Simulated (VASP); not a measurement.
Output of a VASP run:

OSZICAR:
```
       N       E                     dE             d eps       ncg     rms          rms(c)
DAV:   1     0.104376667924E+03    0.10438E+03   -0.11878E+04  6240   0.169E+03
DAV:   2    -0.629953894257E+02   -0.16737E+03   -0.16401E+03  7220   0.443E+02
DAV:   3    -0.682331400892E+02   -0.52378E+01   -0.51667E+01  7582   0.756E+01
DAV:   4    -0.682989910564E+02   -0.65851E-01   -0.65821E-01  6910   0.815E+00
DAV:   5    -0.682995361856E+02   -0.54513E-03   -0.54904E-03  7191   0.760E-01    0.311E+01
DAV:   6    -0.601908155432E+02    0.81087E+01   -0.91558E+00  7576   0.371E+01    0.810E+00
DAV:   7    -0.606127898070E+02   -0.42197E+00   -0.42934E-01  6374   0.837E+00    0.584E+00
DAV:   8    -0.602699469197E+02    0.34284E+00   -0.23397E-01  6360   0.632E+00    0.695E-01
DAV:   9    -0.605028906658E+02   -0.23294E+00   -0.13389E-01  6260   0.456E+00    0.439E-01
DAV:  10    -0.605148882760E+02   -0.11998E-01   -0.19882E-02  7275   0.128E+00    0.243E-01
DAV:  11    -0.605100073174E+02    0.48810E-02   -0.51000E-03  6642   0.735E-01    0.209E-01
DAV:  12    -0.605149545595E+02   -0.49472E-02   -0.20797E-03  6543   0.480E-01    0.329E-02
DAV:  13    -0.605149859535E+02   -0.31394E-04   -0.26867E-04  6430   0.177E-01    0.147E-02
DAV:  14    -0.605150815047E+02   -0.95551E-04   -0.30810E-05  6768   0.675E-02    0.824E-03
DAV:  15    -0.605150777544E+02    0.37503E-05   -0.22305E-06  7135   0.161E-02    0.531E-03
DAV:  16    -0.605150797365E+02   -0.19821E-05   -0.12900E-06  6495   0.126E-02    0.221E-03
DAV:  17    -0.605150767833E+02    0.29532E-05   -0.16736E-07  3978   0.525E-03    0.458E-04
DAV:  18    -0.605150772516E+02   -0.46825E-06   -0.19807E-08  3150   0.206E-03    0.168E-04
DAV:  19    -0.605150772340E+02    0.17580E-07   -0.41451E-09  3150   0.797E-04
   1 F= -.60515077E+02 E0= -.60515077E+02  d E =0.000000E+00
       N       E                     dE             ncg
```

**OUTCAR**
```
------------------------ aborting loop because EDIFF is reached ----------------------------------------
  FORCE on cell =-STRESS in cart. coord.  units (eV):
  Direction    XX          YY          ZZ          XY          YZ          ZX
  --------------------------------------------------------------------------------------
  Total        0.0001309      0.0001309      0.0057407      0.0000000      0.0000000      0.0000000
  in kB        0.0102791      0.0102791      0.4507290      0.0000000      0.0000000      0.0000000
  external PRESSURE =       0.1570958 kB  Pullay stress =       0.0000000 kB
  volume of cell :       20.41
      direct lattice vectors                 reciprocal lattice vectors
     2.852879344  0.000000000  0.000000000     0.350523061  0.202374616  0.000000000
    -1.426439672  2.470665585  0.000000000     0.000000000  0.404749233  0.000000000
     0.000000000  0.000000000  2.895114032     0.000000000  0.000000000  0.345409538
 POSITION                                       TOTAL-FORCE (eV/Angst)
 -----------------------------------------------------------------------------------
      0.00000      0.00000      0.00000        -0.000000     -0.000000      0.000000
     -0.00000      1.64711      1.44756         0.000000      0.000000      0.000000
 -----------------------------------------------------------------------------------
    total drift:                                0.001354     -0.000786      0.000000
  FREE ENERGIE OF THE ION-ELECTRON SYSTEM (eV)
  ---------------------------------------------------
  free  energy   TOTEN  =       -60.5150772340 eV

  energy  without entropy=      -60.5150772340  energy(sigma->0) =      -60.51507723

 total charge

# of ion       s       p       d       tot
------------------------------------------
    1        1.240   2.505   0.000   3.745
    2        2.297   6.355   3.440  12.092
--------------------------------------------------
tot          3.537   8.860   3.440  15.837
```
(Selected blocks of OUTCAR.)

POSCAR:
```
WN
1
    2.8528793435    -0.0000000000     0.0000000000
   -1.4264396717     2.4706655846    -0.0000000000
   -0.0000000000     0.0000000000     2.8951140318
N W
1 1
Direct
  0.0000000000   1.0000000000   0.0000000000
  0.3333330000   0.6666670000   0.5000000000
```

### Question
Reconstruct the remaining input files.

### Answer
This is not unique; one that fits is the input of the run itself, r2SCAN+rVV10, plane waves, VASP's PBE PAW potentials (set 64).

**INCAR**
```
SYSTEM = WN
PREC = Accurate
ENCUT = 520
EDIFF = 1E-7
NELM = 100
ALGO = Normal
LREAL = .FALSE.
LASPH = .TRUE.
ISMEAR = -5
METAGGA = R2SCAN
LUSE_VDW = .TRUE.
BPARAM = 11.95
CPARAM = 0.0093
LMIXTAU = .TRUE.
LMAXMIX = 6
LWAVE = .FALSE.
LCHARG = .FALSE.
LORBIT = 11
NEDOS = 601
ISIF = 2
```

File KPOINTS_OPT:
```
k-points along high-symmetry lines
6
Line-mode
Reciprocal
  0.000000   0.000000   0.000000 ! GAMMA
  0.500000   0.000000   0.000000 ! M

  0.500000   0.000000   0.000000 ! M
  0.333333   0.333333   0.000000 ! K

  0.333333   0.333333   0.000000 ! K
  0.000000   0.000000   0.000000 ! GAMMA

  0.000000   0.000000   0.000000 ! GAMMA
  0.000000   0.000000   0.500000 ! A

  0.000000   0.000000   0.500000 ! A
  0.500000   0.000000   0.500000 ! L

  0.500000   0.000000   0.500000 ! L
  0.333333   0.333333   0.500000 ! H

  0.333333   0.333333   0.500000 ! H
  0.000000   0.000000   0.500000 ! A

  0.500000   0.000000   0.500000 ! L
  0.500000   0.000000   0.000000 ! M

  0.333333   0.333333   0.500000 ! H
  0.333333   0.333333   0.000000 ! K
```

File KPOINTS:
```
Automatic mesh
0
Gamma
16 16 14
0 0 0
```

POTCAR, in this order: N W_sv (PBE.64 set). Program: vasp_std.

For a metal the tetrahedron method with Blöchl corrections gives inexact stress and forces.

The structure comes from a measured WN entry (P-6m2) of the Crystallography Open Database, whose conditions weren't checked. It was relaxed first. The electron count is odd and the run is not spin-polarised, which forces a metal.
